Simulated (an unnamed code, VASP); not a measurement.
# In2AsN: VASP beside the unnamed code

```
CELL_PARAMETERS angstrom
4.08158 0.00000 0.00000
0.00000 4.08158 0.00000
0.00000 0.00000 5.24210
ATOMIC_POSITIONS crystal
N 0.00000 0.00000 0.00000
In 0.00000 0.50000 0.80458
In 0.50000 0.00000 0.19542
As 0.50000 0.50000 0.50000
```

Change from the starting cell: epitaxial_xy strain +3.9%.

Alike in both runs: task single point; functional PBE; k mesh 6 × 6 × 6; occupations fermi-dirac, width 0.02 eV; no spin polarisation.

|  | VASP | unnamed code |
| --- | --- | --- |
| version | VASP 6.6.1 | unnamed code |
| potentials or method | VASP PAW PBE potentials, release 64 (N, In_d, As) | plane waves, PAW |
| plane-wave cutoff (eV) | 520 | 420 |
| valence electrons in the cell | 36 | 46 |

|  | VASP | unnamed code | unnamed code less VASP |
| --- | --- | --- | --- |
| pressure (GPa) | 0.5 | 0.4 | -0.11 |
| largest component of the traceless stress (GPa) | 2.13 | 2.16 | +0.031 |
| rms of the force components (eV/Å) | 0.004 | 0.008 | +0.0039 |

The two sets of potentials don't hold the same shells in valence.

Run times:

|  | VASP | unnamed code |
| --- | --- | --- |
| wall time | not given | 3.4 s |
| run on | 1 core | 4 threads |
| processor | Intel Xeon Platinum 8259CL (Skylake/Cascade Lake) | Arm Neoverse V2 |
| launch command | `mpirun -np 1 vasp_std > vasp.out` | `dft run input.yaml --threads 4 --pin off --max-ram 3686MiB --backend cpu --events-out ev --progress --plain --runs-dir out` |

Each time is that of a single run on a host shared with other jobs, which can slow it. A run may also have computed things that aren't shown. The unnamed code was a development build.
